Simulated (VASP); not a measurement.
# Sr2InPd2 (P-3m1) in VASP: notebook

Sr2InPd2 is run at these levels: PBE; tasks: single point.

Program: VASP 6.6.1. These are calculated values, not measurements. Logs are shortened: lines on timing, memory, paths and dates and some standing lists are left out, and cuts for length are marked.

## Step 1: The cell of the first run

The structure is trigonal, space group P-3m1 (No. 164). Conventional cell: a = 4.510 Å, b = 4.510 Å, c = 7.657 Å, α = 90.00°, β = 90.00°, γ = 120.00°. Within 3.6 Å of Sr (site symmetry 3m) lie 4 Pd at 2.76 Å and 3 Sr at 3.19 Å. In (site symmetry -3m) has 6 Pd at 3.28 Å and 6 Sr at 3.90 Å within 4.3 Å. Within 3.6 Å of Pd (site symmetry 3m) lie 4 Sr at 2.76 Å and 3 In at 3.28 Å.

## Step 2: Single point, PBE

INCAR reads:

```
SYSTEM = Sr2InPd2
PREC = Accurate
ENCUT = 520
EDIFF = 1E-7
ISMEAR = 0
SIGMA = 0.1
LREAL = .False.
LASPH = .True.
NELM = 100
ALGO = Normal
ISIF = 2
LWAVE = .False.
LCHARG = .False.
GGA = PE
NBANDS = 34
```

KPOINTS reads:

```
regular mesh
0
Gamma
  6 6 4
  0 0 0
```

POSCAR reads:

```
Sr2InPd2
1.0
    4.5098131878      0.0000000000      0.0000000000
   -2.2549065939      3.9056127869      0.0000000000
    0.0000000000      0.0000000000      7.6567793220
Sr In Pd
2 1 2
Direct
    0.3333333333      0.6666666667      0.6200000000
    0.6666666667      0.3333333333      0.3800000000
    0.0000000000      0.0000000000      0.0000000000
    0.3333333333      0.6666666667      0.2600000000
    0.6666666667      0.3333333333      0.7400000000
```

Potentials or basis: VASP PAW PBE potentials, release 64 (Sr_sv, In_d, Pd).

On the command line:

```console
$ cat potpaw_PBE.64/Sr_sv/POTCAR potpaw_PBE.64/In_d/POTCAR potpaw_PBE.64/Pd/POTCAR > POTCAR
$ mpirun -np 1 vasp_std > vasp.out
```

OUTCAR:

```text
SYSTEM = Sr2InPd2
   PREC = Accurate
   ENCUT = 520
   EDIFF = 1E-7
   ISMEAR = 0
   LREAL = .False.
   LASPH = .True.
   NELM = 100
   ISIF = 2
   GGA = PE

 ion  position               nearest neighbor table
   1  0.333  0.667  0.620-   4 2.76   5 2.76   5 2.76   5 2.76   2 3.19   2 3.19   2 3.19   3 3.90
                             3 3.90   3 3.90
   2  0.667  0.333  0.380-   5 2.76   4 2.76   4 2.76   4 2.76   1 3.19   1 3.19   1 3.19   3 3.90
                             3 3.90   3 3.90
   3  0.000  0.000  0.000-   4 3.28   5 3.28   4 3.28   5 3.28   5 3.28   4 3.28   1 3.90   2 3.90
                             1 3.90   2 3.90   1 3.90   2 3.90
   4  0.333  0.667  0.260-   1 2.76   2 2.76   2 2.76   2 2.76   3 3.28   3 3.28   3 3.28
   5  0.667  0.333  0.740-   2 2.76   1 2.76   1 2.76   1 2.76   3 3.28   3 3.28   3 3.28

  LATTYP: Found a hexagonal cell.
 ALAT       =     4.5098131878
 C/A-ratio  =     1.6978041003

  Lattice vectors:

 A1 = (   4.5098131878,   0.0000000000,   0.0000000000)
 A2 = (  -2.2549065939,   3.9056127869,   0.0000000000)
 A3 = (   0.0000000000,   0.0000000000,   7.6567793220)

Analysis of symmetry for initial positions (statically):
=====================================================================
 Subroutine PRICEL returns:
 Original cell was already a primitive cell.

 Routine SETGRP: Setting up the symmetry group for a
 hexagonal supercell.

 Subroutine GETGRP returns: Found 12 space group operations
 (whereof 12 operations were pure point group operations)
 out of a pool of 24 trial point group operations.

The static configuration has the point symmetry D_3d.

Analysis of symmetry for dynamics (positions and initial velocities):
=====================================================================
 Subroutine PRICEL returns:
 Original cell was already a primitive cell.

 Routine SETGRP: Setting up the symmetry group for a
 hexagonal supercell.

 Subroutine GETGRP returns: Found 12 space group operations
 (whereof 12 operations were pure point group operations)
 out of a pool of 24 trial point group operations.

The dynamic configuration has the point symmetry D_3d.

 Subroutine INISYM returns: Found 12 space group operations
 (whereof 12 operations are pure point group operations),
 and found     1 'primitive' translations

----------------------------------------------------------------------------------------

                                     Primitive cell

[... 96 lines left out ...]
   LREAL  =      F    real-space projection
   EDIFFG = 0.1E-05   stopping-criterion for IOM
   NSW    =      0    number of steps for IOM
   IBRION =     -1    ionic relax: 0-MD 1-quasi-New 2-CG
   NFREE  =      0    steps in history (QN), initial steepest desc. (CG)
   ISIF   =      2    stress and relaxation
   ISYM   =      2    0-nonsym 1-usesym 2-fastsym
   POTIM  = 0.5000    time-step for ionic-motion
   TEBEG  =    0.0;   TEEND  =   0.0 temperature during run
   PSTRESS=    0.0 pullay stress
   NELECT =      53.0000    total number of electrons
   NUPDOWN=      -1.0000    fix difference up-down
   EMIN   =  10.00;   EMAX   =-10.00  energy-range for DOS
   EFERMI =   0.00;   METHOD = LEGACY
   ISMEAR =     0;   SIGMA  =   0.10  broadening in eV -4-tet -1-fermi 0-gaus
   EFERMI_NEDOS =   21; number of points for ismear=-14 and -15
   IALGO  =     38    algorithm
   IMIX   =      4    mixing-type and parameters
     AMIX     =   0.40;   BMIX     =  1.00
     AMIX_MAG =   1.60;   BMIX_MAG =  1.00
  volume/ion in A,a.u.               =      26.97       182.02
  Fermi-wavevector in a.u.,A,eV,Ry     =   1.199137  2.266041 19.564222  1.437930
  Thomas-Fermi vector in A             =   2.335008
   LORBIT       =      0    0 simple, 1 ext, 2 COOP (PROOUT), +10 PAW based schemes
   GGA     = PE    functional components
   LHFCALC =     F    Hartree Fock is set to
   AEXX    =    0.0000 exact exchange contribution
   IVDW    =     0    specifies the selected vdW correction
   LEPSILON=     F    determine dielectric tensor
   LRPA    =     F    only Hartree local field effects (RPA)
 non-spin polarized calculation
 Gauss-broadening in eV      SIGMA  =   0.10
  energy-cutoff  :      520.00
  volume of cell :      134.86
 maximum number of plane-waves:      3688
 NGX is ok and might be reduce to    36
   NGX = 17   NGY = 17   NGZ = 29

 number of electron      52.9999992 magnetization

 Free energy of the ion-electron system (eV)
  ---------------------------------------------------
  ext. energy  EPLUGINS =         0.00000000
  ---------------------------------------------------
  free energy    TOTEN  =       -15.60335164 eV

  energy without entropy =      -15.58629826  energy(sigma->0) =      -15.59482495

 E-fermi :   4.8069     XC(G=0):  -9.6942

 val. band max:        4.7779258429   @ k =   0.3333   0.1667   0.0000
 cond. band min:       4.8138450925   @ k =   0.1667   0.1667   0.2500
 fundamental gap:      0.0359192497
 Fermi energy:         4.8069196377

 k-point     1 :       0.0000    0.0000    0.0000
  band No.  band energies     occupation
      1     -30.4934      2.00000
      2     -30.2417      2.00000
      3     -12.8546      2.00000
      4     -12.8358      2.00000
      5     -12.8358      2.00000
      6     -12.3425      2.00000
[... 877 lines left out ...]
     33       8.2393      0.00000
     34       8.7912      0.00000

------------------------ aborting loop because EDIFF is reached ----------------------------------------

  FORCE on cell =-STRESS in cart. coord.  units (eV):
  Direction    XX          YY          ZZ          XY          YZ          ZX
  --------------------------------------------------------------------------------------
  -------------------------------------------------------------------------------------
  Total        7.8124137      7.8124137      5.8436342      0.0000000     -0.0000000     -0.0000000
  in kB       92.8115336     92.8115336     69.4224180      0.0000000     -0.0000000     -0.0000000
  external PRESSURE =      85.0151617 kB  Pullay stress =       0.0000000 kB

 VOLUME and BASIS-vectors are now :
 -----------------------------------------------------------------------------
  energy-cutoff  :      520.00
  volume of cell :      134.86
      direct lattice vectors                 reciprocal lattice vectors
     4.509813188  0.000000000  0.000000000     0.221738675  0.128020884  0.000000000
    -2.254906594  3.905612787  0.000000000     0.000000000  0.256041767  0.000000000
     0.000000000  0.000000000  7.656779322     0.000000000  0.000000000  0.130603216

 POSITION                                       TOTAL-FORCE (eV/Angst)
 -----------------------------------------------------------------------------------
     -0.00000      2.60374      4.74720         0.000000      0.000000      2.026778
      2.25491      1.30187      2.90958        -0.000000     -0.000000     -2.026778
      0.00000      0.00000      0.00000         0.000000      0.000000     -0.000000
     -0.00000      2.60374      1.99076         0.000000     -0.000000     -2.354368
      2.25491      1.30187      5.66602        -0.000000      0.000000      2.354368
 -----------------------------------------------------------------------------------
    total drift:                               -0.000000      0.000000     -0.000000

  FREE ENERGIE OF THE ION-ELECTRON SYSTEM (eV)
  ---------------------------------------------------
  free  energy   TOTEN  =       -15.6033516433 eV

  energy  without entropy=      -15.5862982591  energy(sigma->0) =      -15.59482495
```

OSZICAR:

```text
N       E                     dE             d eps       ncg     rms          rms(c)
DAV:   1     0.481338335248E+03    0.48134E+03   -0.24505E+04  1632   0.158E+03
DAV:   2     0.327892820011E+02   -0.44855E+03   -0.43056E+03  1712   0.407E+02
DAV:   3    -0.124300354858E+02   -0.45219E+02   -0.43664E+02  2140   0.127E+02
DAV:   4    -0.170931916359E+02   -0.46632E+01   -0.46133E+01  2840   0.280E+01
DAV:   5    -0.172349852375E+02   -0.14179E+00   -0.14164E+00  2258   0.491E+00    0.475E+01
DAV:   6    -0.156891084176E+02    0.15459E+01   -0.81228E+00  1956   0.102E+01    0.165E+01
DAV:   7    -0.156312724775E+02    0.57836E-01   -0.66788E-01  2136   0.395E+00    0.843E+00
DAV:   8    -0.156062602639E+02    0.25012E-01   -0.23922E-01  2178   0.290E+00    0.145E+00
DAV:   9    -0.156028926696E+02    0.33676E-02   -0.27206E-02  2320   0.964E-01    0.674E-01
DAV:  10    -0.156032855557E+02   -0.39289E-03   -0.35316E-03  2368   0.316E-01    0.159E-01
DAV:  11    -0.156033463769E+02   -0.60821E-04   -0.26047E-04  2050   0.891E-02    0.686E-02
DAV:  12    -0.156033520030E+02   -0.56261E-05   -0.54932E-05  2194   0.454E-02    0.195E-02
DAV:  13    -0.156033514456E+02    0.55748E-06   -0.72726E-06  2108   0.183E-02    0.563E-03
DAV:  14    -0.156033519795E+02   -0.53398E-06   -0.16998E-06  2180   0.647E-03    0.298E-03
DAV:  15    -0.156033517809E+02    0.19869E-06   -0.11242E-07  1366   0.193E-03    0.132E-03
DAV:  16    -0.156033516805E+02    0.10033E-06   -0.24120E-08  1032   0.141E-03    0.387E-04
DAV:  17    -0.156033516433E+02    0.37271E-07   -0.90664E-09   990   0.689E-04
   1 F= -.15603352E+02 E0= -.15594825E+02  d E =-.170534E-01
```

stdout:

```text
POSCAR found type information on POSCAR SrInPd
 POSCAR found :  3 types and       5 ions
 scaLAPACK will be used
 LDA part: xc-table for (Slater+PW92), standard interpolation
 POSCAR, INCAR and KPOINTS ok, starting setup
 FFT: planning ... GRIDC
 FFT: planning ... GRID_SOFT
 FFT: planning ... GRID
 WAVECAR not read
 entering main loop
```

Wall time 94 s (1 thread of Intel Xeon Platinum 8488C (Sapphire Rapids), shared host); peak memory 0.33 GiB.

Results:

```
Free energy   : -15.6034 eV
Pressure      : 8.5 GPa
Largest force : 2.354 eV/Å
```

Forces on the atoms (eV/Å):
```
Sr   0.000  0.000  2.027
Sr   0.000  0.000 -2.027
In   0.000  0.000  0.000
Pd   0.000  0.000 -2.354
Pd   0.000  0.000  2.354
```

Caveat: spin-orbit coupling is left out, which moves the levels of the heavy elements; forces of over 1 eV/Å act on the atoms, so gaps and moduli don't describe the material at rest.

## Step 3: Single point, PBE

This run uses another cell than the first one, of 32.28 Å³/atom, 1.197 times its volume.

INCAR reads:

```
SYSTEM = Sr2InPd2
PREC = Accurate ; ENCUT = 520
EDIFF = 1E-6 ; ISMEAR = 0
SIGMA = 0.1 ; LREAL = .FALSE.
LASPH = .TRUE. ; NELM = 100
ALGO = Normal ; ISIF = 2
LWAVE = .FALSE. ; LCHARG = .FALSE.
GGA = PE ; NBANDS = 34
```

KPOINTS reads:

```
Automatic mesh
0
G
  12 12 6
  0 0 0
```

POSCAR reads:

```
Sr2InPd2
1.0
    4.6499783238      0.0000000000      0.0000000000
   -2.3249891619      4.0269993555      0.0000000000
    0.0000000000      0.0000000000      8.6193626879
Sr In Pd
2 1 2
Direct
    0.3333333333      0.6666666667      0.7161871610
    0.6666666667      0.3333333333      0.2838128390
    0.0000000000      0.0000000000      0.0000000000
    0.3333333333      0.6666666667      0.0754269625
    0.6666666667      0.3333333333      0.9245730375
```

Potentials or basis: VASP PAW PBE potentials, release 64 (Sr_sv, In_d, Pd).

On the command line:

```console
$ cat potpaw_PBE.64/Sr_sv/POTCAR potpaw_PBE.64/In_d/POTCAR potpaw_PBE.64/Pd/POTCAR > POTCAR
$ mpirun -np 1 vasp_std > vasp.out
```

OUTCAR:

```text
SYSTEM = Sr2InPd2
   PREC = Accurate
   ENCUT = 520
   EDIFF = 1E-6
   ISMEAR = 0
   LREAL = .FALSE.
   LASPH = .TRUE.
   NELM = 100
   ISIF = 2
   GGA = PE

 ion  position               nearest neighbor table
   1  0.333  0.667  0.716-   4 3.10   5 3.23   5 3.23   5 3.23   3 3.63   3 3.63   3 3.63   2 4.59
                             2 4.59   2 4.59
   2  0.667  0.333  0.284-   5 3.10   4 3.23   4 3.23   4 3.23   3 3.63   3 3.63   3 3.63   1 4.59
                             1 4.59   1 4.59
   3  0.000  0.000  0.000-   4 2.76   5 2.76   5 2.76   4 2.76   5 2.76   4 2.76   1 3.63   2 3.63
                             1 3.63   2 3.63   2 3.63   1 3.63
   4  0.333  0.667  0.075-   3 2.76   3 2.76   3 2.76   5 2.98   5 2.98   5 2.98   1 3.10   2 3.23
                             2 3.23   2 3.23
   5  0.667  0.333  0.925-   3 2.76   3 2.76   3 2.76   4 2.98   4 2.98   4 2.98   2 3.10   1 3.23
                             1 3.23   1 3.23

  LATTYP: Found a hexagonal cell.
 ALAT       =     4.6499783238
 C/A-ratio  =     1.8536350253

  Lattice vectors:

 A1 = (   4.6499783238,   0.0000000000,   0.0000000000)
 A2 = (  -2.3249891619,   4.0269993555,   0.0000000000)
 A3 = (   0.0000000000,   0.0000000000,   8.6193626879)

Analysis of symmetry for initial positions (statically):
[... 178 lines left out ...]
  energy without entropy =      -19.00238395  energy(sigma->0) =      -19.01067673

 E-fermi :   3.9765     XC(G=0):  -8.8253

 val. band max:        3.9707556789   @ k =  -0.0833   0.5000   0.1667
 cond. band min:       3.9819072026   @ k =   0.4167   0.0833   0.0000
 fundamental gap:      0.0111515236
 Fermi energy:         3.9765434730

 k-point     1 :       0.0000    0.0000    0.0000
  band No.  band energies     occupation
      1     -32.0746      2.00000
      2     -32.0715      2.00000
      3     -14.1469      2.00000
      4     -14.0852      2.00000
      5     -14.0581      2.00000
      6     -14.0581      2.00000
[... 877 lines left out ...]
     33       7.2708      0.00000
     34       7.4987      0.00000

 [... further k-points ...]
[... 5 lines left out ...]
  --------------------------------------------------------------------------------------
  -------------------------------------------------------------------------------------
  Total        0.0740368      0.0740368      0.0855840      0.0000000      0.0000000      0.0000000
  in kB        0.7349380      0.7349380      0.8495624      0.0000000      0.0000000      0.0000000
  external PRESSURE =       0.7731462 kB  Pullay stress =       0.0000000 kB

 VOLUME and BASIS-vectors are now :
 -----------------------------------------------------------------------------
  energy-cutoff  :      520.00
  volume of cell :      161.40
      direct lattice vectors                 reciprocal lattice vectors
     4.649978324  0.000000000  0.000000000     0.215054766  0.124161927  0.000000000
    -2.324989162  4.026999356  0.000000000     0.000000000  0.248323854  0.000000000
     0.000000000  0.000000000  8.619362688     0.000000000  0.000000000  0.116017858

 POSITION                                       TOTAL-FORCE (eV/Angst)
 -----------------------------------------------------------------------------------
     -0.00000      2.68467      6.17308        -0.000000      0.000000     -0.023115
      2.32499      1.34233      2.44629         0.000000      0.000000      0.023115
      0.00000      0.00000      0.00000         0.000000      0.000000     -0.000000
     -0.00000      2.68467      0.65013         0.000000      0.000000      0.003305
      2.32499      1.34233      7.96923         0.000000     -0.000000     -0.003305
 -----------------------------------------------------------------------------------
    total drift:                               -0.000000      0.000000      0.000000

  FREE ENERGIE OF THE ION-ELECTRON SYSTEM (eV)
  ---------------------------------------------------
  free  energy   TOTEN  =       -19.0189695065 eV

  energy  without entropy=      -19.0023839499  energy(sigma->0) =      -19.01067673
```

OSZICAR:

```text
N       E                     dE             d eps       ncg     rms          rms(c)
DAV:   1     0.457384226505E+03    0.45738E+03   -0.24078E+04  6800   0.152E+03
DAV:   2     0.251049757603E+02   -0.43228E+03   -0.41467E+03  7102   0.390E+02
DAV:   3    -0.166432158311E+02   -0.41748E+02   -0.40854E+02  8820   0.123E+02
DAV:   4    -0.206076436985E+02   -0.39644E+01   -0.39511E+01 12040   0.269E+01
DAV:   5    -0.207399627254E+02   -0.13232E+00   -0.13223E+00  9656   0.466E+00    0.211E+01
DAV:   6    -0.192203178390E+02    0.15196E+01   -0.51447E+00  8270   0.775E+00    0.133E+01
DAV:   7    -0.191327917321E+02    0.87526E-01   -0.23352E+00  9128   0.894E+00    0.425E+00
DAV:   8    -0.190324984358E+02    0.10029E+00   -0.78405E-01  9244   0.464E+00    0.237E+00
DAV:   9    -0.190221504155E+02    0.10348E-01   -0.19890E-01  8284   0.176E+00    0.534E-01
DAV:  10    -0.190189623372E+02    0.31881E-02   -0.23902E-02  8416   0.628E-01    0.257E-01
DAV:  11    -0.190189866040E+02   -0.24267E-04   -0.19570E-03  9836   0.276E-01    0.836E-02
DAV:  12    -0.190189713587E+02    0.15245E-04   -0.14143E-04  9644   0.969E-02    0.279E-02
DAV:  13    -0.190189685127E+02    0.28461E-05   -0.20127E-05 10130   0.336E-02    0.146E-02
DAV:  14    -0.190189695065E+02   -0.99381E-06   -0.26914E-06  5998   0.757E-03
   1 F= -.19018970E+02 E0= -.19010677E+02  d E =-.165856E-01
```

Run time: 6.1 min. Hardware: 1 thread of Intel Xeon Platinum 8488C (Sapphire Rapids), shared host; peak memory 0.66 GiB.

What came out:

```
Free energy   : -19.0190 eV
Pressure      : 0.1 GPa
Largest force : 0.023 eV/Å
```

Forces in eV/Å, atoms in the order of the input:
```
Sr   0.000  0.000 -0.023
Sr   0.000  0.000  0.023
In   0.000  0.000  0.000
Pd   0.000  0.000  0.003
Pd   0.000  0.000 -0.003
```

Caveat: spin-orbit coupling is left out, which moves the levels of the heavy elements.
